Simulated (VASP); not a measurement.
Given:

```
CELL_PARAMETERS angstrom
      2.99000     0.00000     0.00000
      0.00000     2.99000     0.00000
      0.00000     0.00000     2.99000
ATOMIC_POSITIONS crystal
  Ti 0.00000 0.00000 0.00000
  Co 0.50000 0.50000 0.50000
```

These are PBE GGA, VASP's PBE PAW potentials (set 64) (plane waves; VASP) values and carry that method's errors. Run with 400 eV cut-off, 9×9×9 Γ-centred mesh, first-order Methfessel-Paxton smearing of 0.10 eV, potentials Ti_sv Co.

Energy and stress use the plane-wave basis of the starting cell.

**Question.** The ions, cell shape and volume are relaxed. What does this cell relax into?

**Answer.** 
```
CELL_PARAMETERS angstrom
      2.96516     0.00000     0.00000
      0.00000     2.96516     0.00000
      0.00000     0.00000     2.96516
ATOMIC_POSITIONS crystal
  Ti 0.00000 0.00000 0.00000
  Co 0.50000 0.50000 0.50000
```
Space group Pm-3m (221), at a tolerance of 0.03 Å.

**Question.** How do energy and volume change from the first to the last step?

**Answer.** The energy (σ→0) changes by -4.5 meV/atom and the volume by -2.5 %, in 3 ionic steps.

The compound is TiCo in the CsCl type structure. This run relaxes it. Symmetry was kept, so distortions that lower it aren't found. The run is not spin-polarised, so no magnetic state was tried. The electron count is odd and the run is not spin-polarised, which forces a metal.
